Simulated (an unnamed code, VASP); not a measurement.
# InAs (honeycomb InAs, 1 layer) in two plane-wave programs

One calculation is typed for both programs; each brings its own data sets. How far apart do they land? The structure shown is the end of the unnamed-code relaxation below.

Main program and level: unnamed code; plane waves, with VASP 6.6.1 beside it; PBE.

**1. The structure**

The cell holds 2 atoms: 1 As and 1 In. Its edges and angles: a = 4.360 Å, b = 4.360 Å, c = 17.660 Å, α = 90.0°, β = 90.0°, γ = 120.0°. Vacuum lies along c.

**2. The unnamed code: relaxation, PBE**

The unnamed code runs on its default PAW (the set named soft_2) files.

This run makes the geometry at which the two programs are then compared.

input.yaml

```yaml
crystal:
  lattice:
    - [4.36, 0.0, 0.0]
    - [-2.18, 3.7758707605, 0.0]
    - [0.0, 0.0, 17.66]
  atoms:
    - { symbol: As, position: [0.6666666667, 0.3333333333, 0.4813137033] }
    - { symbol: In, position: [0.3333333333, 0.6666666667, 0.5186862967] }
kpoints:
  mp_grid: { grid: [6, 6, 1] }
hamiltonian:
  xc: pbe
scf:
  occupations: { method: fermi_dirac, width: 0.05 }
  convergence: { dr2_threshold: 1.0e-08 }
efield:
  axis: 3
  dipole_correction: true
  ramp_position: 0.97
  ramp_width: 0.04
relax:
  f_tol: 0.01
  cell: { fix: [c, alpha, beta] }
output:
  write_potential: true
  write_density: true
  volumetric_format: npy
```

The run is started by

```
> dft run input.yaml --threads 4 --pin off --max-ram 8192MiB --backend cpu --events-out ev --progress --plain --runs-dir out
```

Numbers of over 12 decimals in the logs are rounded to 6 here.

Log:

```text
Warning: relax.cell: scf.convergence.dr2_threshold = 1e-8 eV is looser than the 2e-10 eV advised for a relaxation that steers and ends on the stress (1e-10 eV for each atom of the cell: 2). What an SCF threshold leaves in a stress goes as its square root, and in the free energy as the threshold itself, and one threshold admits the most on a small cell: [figures from the program's tests cut] Set scf.convergence.dr2_threshold to 2e-10 eV or tighter. The threshold is an SCF's pass mark: one that does not reach it within its budget of iterations ends unconverged, or closes short of it on a stop that the run arms, and scf.convergence.dr2_threshold's page says what that costs each kind of run
Engine: dft, aarch64-unknown-linux-gnu
Pseudopotentials: kind: paw
Pseudopotential: As, paw, valence charge 15, recommended cutoff 420 eV (normal), As.paw
Pseudopotential: In, paw, valence charge 13, recommended cutoff 420 eV (normal), In.paw
Functional definition: PBE
  parameter kappa = 0.804
  parameter beta = 0.066725
  exchange = pbe_x(kappa = kappa, mu = beta*pi^2/3)
  correlation = pbe_c(beta = beta)
Crystal: 2 atoms, lattice volume = 290.733 Å³
Basis set: ecut = 420 eV, 5717 PW (Γ), exchange–correlation on 60×60×240 points (8 copies of the dense FFT grid, shifted against one another)
Bands: 18, of which v1, the nominal top of the filled ones, is band 14 counted from 1 (13 counted from 0)
Symmetry: 6 space group operations
Space group: P3m1 (ITA 156), of the structure as read, at distance tolerance 6.6e-5 Å
k-points: 7 of 36 (time reversal used)
Non-local potential: As, projectors of the file, l = 0: 2, l = 1: 2, l = 2: 3, l = 3: 1
Non-local potential: In, projectors of the file, l = 0: 2, l = 1: 2, l = 2: 2, l = 3: 2
PAW form: soft (Blöchl's): semilocal exchange-correlation on the pseudo side does not see the compensation charge
PAW one-centre angular grid: As, 590 points (default); XC on 64 Gauss nodes
PAW one-centre angular grid: In, 590 points (default); XC on 64 Gauss nodes
Initial density: superposition of atomic densities (neutral atoms: chi_scale 0, normalization atom), corrected by the library's trained network
Initial wavefunctions: pseudopotential atomic-orbital guess
Functional: x = pbe(κ = 0.804, μ = 0.219515), c = pbe(β = 0.066725)
SCF iter   1: F=—  HF=-10453.649933 eV  |F-HF|=—  |Δ(HF+E_count)|=         —  Δρ=1.60e-3  dr2=1.27e-2  ethr=1.77e-3  p=0.069 e·Å  D=4.32e-2 V/Å  ΔV_dip=-0.76 eV  dr2_dipole=1.93e-5  V_vac-E_F(+/−)=4.14/4.90 eV  ⟨swp⟩=6.9  Hψ=726  notcnv=0
efield: sawtooth ramp at fractional position 0.9700 (set: `efield.ramp_position`, or a place that a band, a saddle search or an elastic batch's reference lends), width 0.0400; the density the first Hamiltonian is built on has a dipole p = 0.069 e·Å; the dipole correction subtracts the counter field D = 4.32e-2 V/Å, which shifts the + side's vacuum level by -0.76 eV against the − side's; the planar-averaged density in the ramp window peaks in size at 1.3e-5 e/Å³
preconditioner: auto → Resta (q_TF=auto, 1.847 Å⁻¹)  ε∞=1.5  [insulator: Δε(μ)=0.758 eV  Ē_g=13.582 eV  σ=0.050 eV  W_gap=1.00  n_scr=40 (ndim 8)  ℏωp=9.2 eV  f_vac=0.735  D(μ)=0.00/eV (n_scr^D=0)  ε∞_Penn≈1.5  vacuum switching on, ρ_ref=1.3e-2 e/Å³]
SCF iter   2: F=—  HF=-10453.652311 eV  |F-HF|=—  |Δ(HF+E_count)|=   2.38e-3  Δρ=7.06e-4  dr2=2.90e-3  ethr=4.54e-5  p=0.070 e·Å  D=4.34e-2 V/Å  ΔV_dip=-0.77 eV  dr2_dipole=4.80e-4  V_vac-E_F(+/−)=4.19/4.96 eV  ⟨swp⟩=2.6  Hψ=239  notcnv=0
SCF iter   3: F=—  HF=-10453.653572 eV  |F-HF|=—  |Δ(HF+E_count)|=   1.26e-3  Δρ=4.29e-4  dr2=2.21e-3  ethr=1.03e-5  p=0.086 e·Å  D=5.37e-2 V/Å  ΔV_dip=-0.95 eV  dr2_dipole=2.73e-4  V_vac-E_F(+/−)=4.10/5.05 eV  ⟨swp⟩=2.0  Hψ=217  notcnv=0
SCF iter   4: F=—  HF=-10453.653719 eV  |F-HF|=—  |Δ(HF+E_count)|=   1.48e-4  Δρ=1.40e-4  dr2=7.46e-5  ethr=7.89e-6  p=0.082 e·Å  D=5.13e-2 V/Å  ΔV_dip=-0.91 eV  dr2_dipole=6.18e-6  V_vac-E_F(+/−)=4.14/5.05 eV  ⟨swp⟩=2.1  Hψ=170  notcnv=0
SCF iter   5: F=—  HF=-10453.653857 eV  |F-HF|=—  |Δ(HF+E_count)|=   1.37e-4  Δρ=3.58e-5  dr2=5.42e-6  ethr=2.66e-7  p=0.084 e·Å  D=5.25e-2 V/Å  ΔV_dip=-0.93 eV  dr2_dipole=1.85e-7  V_vac-E_F(+/−)=4.13/5.06 eV  ⟨swp⟩=2.3  Hψ=179  notcnv=0
SCF iter   6: F=—  HF=-10453.653891 eV  |F-HF|=—  |Δ(HF+E_count)|=   3.46e-5  Δρ=9.05e-6  dr2=2.83e-7  ethr=1.94e-8  p=0.084 e·Å  D=5.25e-2 V/Å  ΔV_dip=-0.93 eV  dr2_dipole=8.22e-9  V_vac-E_F(+/−)=4.13/5.06 eV  ⟨swp⟩=3.0  Hψ=235  notcnv=0
SCF iter   7: F=—  HF=-10453.653892 eV  |F-HF|=—  |Δ(HF+E_count)|=   1.09e-6  Δρ=1.83e-6  dr2=1.17e-8  ethr=1.01e-9  p=0.084 e·Å  D=5.24e-2 V/Å  ΔV_dip=-0.93 eV  dr2_dipole=1.20e-10  V_vac-E_F(+/−)=4.13/5.06 eV  ⟨swp⟩=3.0  Hψ=206  notcnv=0
SCF iter   8: F=-10453.653892 eV  HF=-10453.653892 eV  |F-HF|=2.69e-9  |Δ(HF+E_count)|=   7.36e-8  Δρ=6.94e-7  dr2=1.40e-9  ethr=3.57e-11  p=0.084 e·Å  D=5.24e-2 V/Å  ΔV_dip=-0.93 eV  dr2_dipole=1.82e-11  V_vac-E_F(+/−)=4.13/5.06 eV  ⟨swp⟩=8.4  Hψ=742  notcnv=0
SCF 1 converged in 8 iterations: F = -10453.653892 eV  dr2 = 1.40e-9
  greatest PAW one-centre occupation: 0.999 electrons in one spin orbital (limit 2), on the As atom at site 0 (counted from 0), in its partial waves of l = 2
relax step   1: F+E_penalty+E_count = -10453.65389226 eV  Δ(F+E_penalty+E_count) = +0.000e0 eV  max|allowed force component| = 4.199e-3 eV/Å  Δτ_max = 0.0000 Å  P = +0.001 GPa  Ω = 290.733 Å³  fix = [c, alpha, beta]  reactions: c +0.001 GPa  (8 SCF iters, accepted)
Initial density: handed on by an earlier stage of this run
Initial wavefunctions: pseudopotential atomic-orbital guess (no wavefunctions were taken with the density)
iter 1 solved again at ethr=1.33e-8 eV; its pass at ethr=3.10e-3 eV (dr2=3.71e-6 eV) is discarded
SCF iter   1: F=—  HF=-10453.653899 eV  |F-HF|=—  |Δ(HF+E_count)|=         —  Δρ=6.85e-7  dr2=1.37e-9  ethr=1.33e-8  p=0.084 e·Å  D=5.24e-2 V/Å  ΔV_dip=-0.93 eV  dr2_dipole=2.05e-11  V_vac-E_F(+/−)=4.13/5.06 eV  ⟨swp⟩=5.1  Hψ=1154  notcnv=0
efield: sawtooth ramp at fractional position 0.9700 (set: `efield.ramp_position`, or a place that a band, a saddle search or an elastic batch's reference lends), width 0.0400; the density the first Hamiltonian is built on has a dipole p = 0.084 e·Å; the dipole correction subtracts the counter field D = 5.24e-2 V/Å, which shifts the + side's vacuum level by -0.93 eV against the − side's; the planar-averaged density in the ramp window peaks in size at 8.6e-8 e/Å³
preconditioner: auto → Resta (q_TF=auto, 1.847 Å⁻¹)  ε∞=1.5  [insulator: Δε(μ)=0.799 eV  Ē_g=13.642 eV  σ=0.050 eV  W_gap=1.00  n_scr=40 (ndim 8)  ℏωp=9.2 eV  f_vac=0.734  D(μ)=0.00/eV (n_scr^D=0)  ε∞_Penn≈1.5  vacuum switching on, ρ_ref=1.3e-2 e/Å³]
SCF iter   2: F=-10453.653892 eV  HF=-10453.653892 eV  |F-HF|=4.55e-11  |Δ(HF+E_count)|=   6.40e-6  Δρ=2.05e-7  dr2=2.79e-10  ethr=4.88e-12  p=0.084 e·Å  D=5.24e-2 V/Å  ΔV_dip=-0.93 eV  dr2_dipole=1.82e-11  V_vac-E_F(+/−)=4.13/5.06 eV  ⟨swp⟩=12.0  Hψ=916  notcnv=0
SCF 2 converged in 2 iterations: F = -10453.653892 eV  dr2 = 2.79e-10
relax step   2: F+E_penalty+E_count = -10453.65389226 eV  Δ(F+E_penalty+E_count) = -1.733e-9 eV  max|allowed force component| = 4.199e-3 eV/Å  Δτ_max = 0.0000 Å  P = +0.001 GPa  Ω = 290.733 Å³  fix = [c, alpha, beta]  reactions: c +0.001 GPa  stress off target by 1.41e-3 GPa on what of the cell is left free  SCF on the basis re-selected at this cell (its energy is not comparable with the rows above)  (2 SCF iters)
basis re-selected at this cell: Δ(F+E_penalty+E_count) = -1.733e-9 eV, ΔP = -0.000 GPa vs the last step (what re-selecting the basis moved, of the pressure what is left beyond the Pulay correction that the steps carried, after the strain that the cell walked since its last selection, with what the two solves' SCF thresholds leave and, on support functions, any second-order correction that the steps lacked; it is no m [...]
SCF converged after 2 iterations
Free energy (F): -10453.653892 eV
Harris-Foulkes:  -10453.653892 eV  (|F-HF|=4.55e-11)
Internal energy: -10453.653858 eV  (E = F + TS)
E sigma→0 (E₀):  -10453.653875 eV
Entropy (-TS):   -0.000034 eV (-0.017 meV/atom)
Fermi energy:    -2.251403 eV
Dipole field:    D = 0.052408 V/Å  (p = 0.084203 e·Å, saw-weighted, corrected)
Work function:   Φ+ = 4.1346 eV   Φ− = 5.0601 eV
Levels:          The Fermi level and band energies are counted from a zero that moves with the ramp; work functions are not
--- Per-component energies (eV) ---
  E_band       = -589.625793
  E_kinetic    = 343.863304
  E_local      = -12975.262341  (includes V_loc(G=0)·N_el)
  E_nonlocal   = -303.931211
  E_hartree    = 6296.281784
  E_xc         = -293.284371
  E_vxc        = -176.695814  (∫ρ·V_xc dr)
  E_paw        = -5989.219211  (= ΣΔE_a)
  E_vpaw       = -69.942961  (= ΣTr[D̂ρ^β])
  E_aug_tail   = 0.000035  (compensation charges beyond the density's cutoff)
  E_efield     = 0.002206  (sawtooth field / dipole correction)
  E_vefield    = -0.220143  (∫n·V_field dr)
  E_ewald      = 2467.895947
  E_smearing   = -0.000034  (= −TS)
  E_closure    = -0.000000  (closes the sum)
  Σ components = -10453.653892   (vs F -10453.653892, Δ=0.00e0)
--- Forces (eV/Å), atoms counted from 1 ---
  atom   1  As     0.00000000     0.00000000    -0.00420062
  atom   2  In     0.00000000    -0.00000000     0.00419644
  max |Σ_I F_I| component: 4.17e-6 eV/Å
--- Stress (GPa, compression-positive) ---
        0.001413       0.000000       0.000000
        0.000000       0.001413      -0.000000
       -0.000000      -0.000000       0.001453
  P = ⅓ Tr σ = 0.0014 GPa (0.014 kbar)
--- Band table (eV; the first three rows and the last of 7) ---
  k-point 0: bands = [... 10 lower, -13.0137, -4.9131, -2.6853, -2.6853, -1.8863, 0.5488, 2.1830, 2.2947]
  k-point 1: bands = [... 10 lower, -12.8108, -5.3635, -3.7825, -3.0646, -0.6275, 0.7330, 1.9726, 2.4527]
  k-point 2: bands = [... 10 lower, -12.3085, -6.8697, -3.6517, -3.5131, -0.5857, 0.3682, 2.4719, 3.3377]
  k-point 6: bands = [... 10 lower, -11.7984, -7.6468, -5.1977, -2.6869, -0.8714, 2.4378, 2.9752, 3.5174]
--- Relaxed structure (1 steps of the walk, 1 accepted, 1 SCFs on fresh bases) ---
  F+E_penalty+E_count = -10453.65389226 eV   max|allowed force component| = 4.199e-3 eV/Å   (the final SCF, on the basis selected at the relaxed cell)
  cell:  # Å, volume = 290.7330 Å³
    - [4.360000, 0.0, 0.0]
    - [-2.180000, 3.775871, 0.0]
    - [0.0, 0.0, 17.66]
  atoms:
    - { symbol: As, position: [0.666667, 0.333333, 0.481314] }
    - { symbol: In, position: [0.333333, 0.666667, 0.5186862967] }
```

Wall time 1.8 s (4 threads of Arm Neoverse V2, shared host); peak memory 0.52 GiB.

**3. VASP: single point, PBE**

The same cell, functional, mesh and smearing now go to VASP, with its own data sets.

Lines of VASP's logs that name or quote its potential files are left out.

INCAR

```
SYSTEM = InAs
PREC = Accurate
ENCUT = 500
EDIFF = 1E-06
NELM = 120
ISMEAR = -1
SIGMA = 0.05
LREAL = .FALSE.
ALGO = Normal
GGA = PE
NBANDS = 15
LORBIT = 11
LWAVE = .FALSE.
LCHARG = .FALSE.
ISIF = 2
LDIPOL = .TRUE.
IDIPOL = 3
DIPOL = 0.5 0.5 0.5
LVHAR = .TRUE.
LASPH = .TRUE.
GGA_COMPAT = .FALSE.
EFERMI = MIDGAP
NELMDL = -8
```

POSCAR

```
InAs
1.0
    4.3600000000      0.0000000000      0.0000000000
   -2.1800000000      3.7758707605      0.0000000000
    0.0000000000      0.0000000000     17.6600000000
As In
1 1
Direct
    0.6666666667      0.3333333333      0.4813137033
    0.3333333333      0.6666666667      0.5186862967
```

KPOINTS

```
Automatic mesh
0
Gamma
6 6 1
0 0 0
```

Potentials, in the order of the species: As and In_d (PBE family, release 64).

The run is started by

```
> mpirun -np 1 vasp_std
```

Log:

```text
[banner, memory and clock lines left out]
running    1 mpi-ranks, on    1 nodes
 distrk:  each k-point on    1 cores,    1 groups
 distr:  one band on    1 cores,    1 groups

 POSCAR found type information on POSCAR AsIn
 POSCAR found :  2 types and       2 ions
 LDA part: xc-table for (Slater+PW92), standard interpolation
 POSCAR, INCAR and KPOINTS ok, starting setup
 FFT: planning ... GRIDC
 FFT: planning ... GRID_SOFT
 FFT: planning ... GRID
 WAVECAR not read
 entering main loop
       N       E                     dE             d eps       ncg     rms          rms(c)
DAV:   1     0.118951446353E+03    0.11895E+03   -0.64881E+03   210   0.837E+02
DAV:   2     0.311406227315E+01   -0.11584E+03   -0.11279E+03   266   0.222E+02
DAV:   3    -0.701548344470E+01   -0.10130E+02   -0.10083E+02   245   0.786E+01
DAV:   4    -0.734823510911E+01   -0.33275E+00   -0.33238E+00   295   0.196E+01
DAV:   5    -0.736012339637E+01   -0.11888E-01   -0.11888E-01   324   0.287E+00
DAV:   6    -0.736017509389E+01   -0.51698E-04   -0.51697E-04   303   0.165E-01
DAV:   7    -0.736017713327E+01   -0.20394E-05   -0.20395E-05   307   0.284E-02
DAV:   8    -0.736017716488E+01   -0.31612E-07   -0.31330E-07   239   0.415E-03    0.415E+00
DAV:   9    -0.694662503181E+01    0.41355E+00   -0.92434E-01   336   0.116E+01    0.224E+00
DAV:  10    -0.691426228899E+01    0.32363E-01   -0.21690E-01   280   0.298E+00    0.715E-01
DAV:  11    -0.690823936713E+01    0.60229E-02   -0.19338E-02   280   0.141E+00    0.291E-01
DAV:  12    -0.690605088821E+01    0.21885E-02   -0.42940E-03   287   0.431E-01    0.121E-01
DAV:  13    -0.690548034310E+01    0.57055E-03   -0.66603E-04   259   0.191E-01    0.769E-02
DAV:  14    -0.690490330428E+01    0.57704E-03   -0.90258E-04   259   0.152E-01    0.523E-02
[...]
DAV:  18    -0.690567346362E+01   -0.75345E-04   -0.10885E-05   238   0.141E-02    0.521E-03
DAV:  19    -0.690570543353E+01   -0.31970E-04   -0.10417E-05   206   0.877E-03    0.387E-03
DAV:  20    -0.690577341220E+01   -0.67979E-04   -0.49426E-06   198   0.934E-03    0.288E-03
DAV:  21    -0.690582358264E+01   -0.50170E-04   -0.44390E-06   205   0.659E-03    0.961E-04
DAV:  22    -0.690584135448E+01   -0.17772E-04   -0.10975E-06   219   0.296E-03    0.120E-03
DAV:  23    -0.690584885258E+01   -0.74981E-05   -0.44601E-07   191   0.215E-03    0.366E-04
DAV:  24    -0.690585021499E+01   -0.13624E-05   -0.42157E-08   189   0.101E-03    0.281E-04
DAV:  25    -0.690585104854E+01   -0.83356E-06   -0.43012E-08   175   0.687E-04
   1 F= -.69058510E+01 E0= -.69058329E+01  d E =-.362783E-04
```

From OUTCAR (step 3):

```text
ion  position               nearest neighbor table
   1  0.667  0.333  0.481-   2 2.60   2 2.60   2 2.60
   2  0.333  0.667  0.519-   1 2.60   1 2.60   1 2.60

  LATTYP: Found a hexagonal cell.
 ALAT       =     4.3600000000
 C/A-ratio  =     4.0504587156

 Subroutine GETGRP returns: Found  6 space group operations
 (whereof  6 operations were pure point group operations)

The static configuration has the point symmetry C_3v.

 Found      7 irreducible k-points:

   k-points           NKPTS =      7   k-points in BZ     NKDIM =      7   number of bands    NBANDS=     15

   dimension x,y,z NGX =    32 NGY =   32 NGZ =  140
   dimension x,y,z NGXF=    64 NGYF=   64 NGZF=  280

   ENCUT  =  500.0 eV  36.75 Ry    6.06 a.u.   7.95  7.95 32.20*2*pi/ulx,y,z

   NELECT =      18.0000    total number of electrons

 k-points in reciprocal lattice and weights: Automatic mesh
   0.00000000  0.00000000  0.00000000       0.028
   0.16666667  0.00000000  0.00000000       0.167
   0.33333333 -0.00000000  0.00000000       0.167
   0.50000000  0.00000000  0.00000000       0.083
   0.16666667  0.16666667  0.00000000       0.167
   0.33333333  0.16666667  0.00000000       0.333
   0.33333333  0.33333333  0.00000000       0.056

 dipolmoment           0.000000      0.000000     -0.084212 electrons x Angstroem

 average (electrostatic) potential at core
       1 -56.8637       2-104.0122

 E-fermi :  -2.8812

 k-point     1 :       0.0000    0.0000    0.0000
  band No.  band energies     occupation
    ...
      5     -17.1754      2.00000
      6     -13.6388      2.00000
      7      -5.5384      2.00000
      8      -3.3119      1.99964
      9      -3.3119      1.99964
     10      -2.5202      0.00146
     11      -0.0776      0.00000
     12       1.5554      0.00000
     13       1.6602      0.00000
     14       1.6602      0.00000
    ...

 k-point     2 :       0.1667    0.0000    0.0000
  band No.  band energies     occupation
    ...
      5     -17.1667      2.00000
      6     -13.4357      2.00000
      7      -5.9897      2.00000
      8      -4.4123      2.00000
      9      -3.6918      2.00000
     10      -1.2592      0.00000
     11       0.1062      0.00000
     12       1.3426      0.00000
     13       1.8244      0.00000
     14       2.1178      0.00000
    ...

 k-point     3 :       0.3333   -0.0000    0.0000
  band No.  band energies     occupation
    ...
      5     -17.1460      2.00000
      6     -12.9323      2.00000
      7      -7.4999      2.00000
      8      -4.2797      2.00000
      9      -4.1403      2.00000
     10      -1.2180      0.00000
     11      -0.2622      0.00000
     12       1.8436      0.00000
     13       2.7125      0.00000
     14       3.0560      0.00000
    ...

  Total        0.0209322      0.0209322     -0.0038414      0.0000000      0.0000000     -0.0000000
  in kB        0.1153538      0.1153538     -0.0211690      0.0000000      0.0000000     -0.0000000
  external PRESSURE =       0.0698462 kB  Pullay stress =       0.0000000 kB

  energy-cutoff  :      500.00
  volume of cell :      290.73
      direct lattice vectors                 reciprocal lattice vectors
     4.360000000  0.000000000  0.000000000     0.229357798  0.132419787  0.000000000
    -2.180000000  3.775870761  0.000000000     0.000000000  0.264839573  0.000000000
     0.000000000  0.000000000 17.660000000     0.000000000  0.000000000  0.056625142

 POSITION                                       TOTAL-FORCE (eV/Angst)
 -----------------------------------------------------------------------------------
      2.18000      1.25862      8.50000        -0.000000     -0.000000     -0.007301
     -0.00000      2.51725      9.16000         0.000000      0.000000      0.007301
 -----------------------------------------------------------------------------------
    total drift:                                0.000000     -0.000000     -0.000242

  FREE ENERGIE OF THE ION-ELECTRON SYSTEM (eV)
  ---------------------------------------------------
  free  energy   TOTEN  =        -6.9058510485 eV

  energy  without entropy=       -6.9058147702  energy(sigma->0) =       -6.90583291

 vacuum level on the upper side and lower side of the slab         1.256         2.181

 total charge
# of ion       s       p       d       tot
------------------------------------------
    1        1.246   1.487   0.017   2.750
    2        0.901   0.626   9.869  11.397
--------------------------------------------------
tot          2.148   2.113   9.886  14.147

[... 3 further parts left out ...]
```

**4. Side by side**

Known differences besides the potentials themselves: the data sets hold 28 valence electrons in the unnamed code (on its default PAW (the set named soft_2) files) and 18 in VASP; the cutoff is 420 eV in the unnamed code and 500 eV in VASP; the unnamed code's pressure holds a Pulay correction, VASP's none. Total energies have different zeros and are not compared.

Compared:

```
              quantity  unnamed  VASP  difference
        pressure (GPa)    0.00   0.01       -0.01
gap on the k mesh (eV)   0.799  0.791      +0.007
```

The largest component of a force difference here is 3 meV/Å. A gap on the mesh is an upper bound, since the band edges may lie between its points. Where the cell holds vacuum, a pressure given here is an average over it and none of the material.

**5. Outcome**

| Quantity | Value |
| --- | --- |
| difference in gap on the k mesh (single point, PBE) | 0.0074 eV |

**Reading.** The difference in gap on the k mesh is 0.0074 eV (single point, PBE), within the 0.08 eV picked in this series as the mark of a large difference. The data sets hold unlike numbers of valence electrons (28 in the unnamed code and 18 in VASP), so part of the differences may come from the potentials. How closely two codes agree says nothing of how well the functional describes the real material.

[Lines on the potential files, build, host, timing and source positions are cut from VASP's logs without a mark.]

[Logs are printed without paths, hosts, clocks, repeated set-up lines and the standing remarks that a program may print on its own settings, such as how far it seeks lower states.]

[Hosts, paths, dates, database ids (printed as entryN), source tags and the programs' standing remarks are cut or masked in the printed files.]

[VASP runs that did not converge can be left out without a line of their own.]
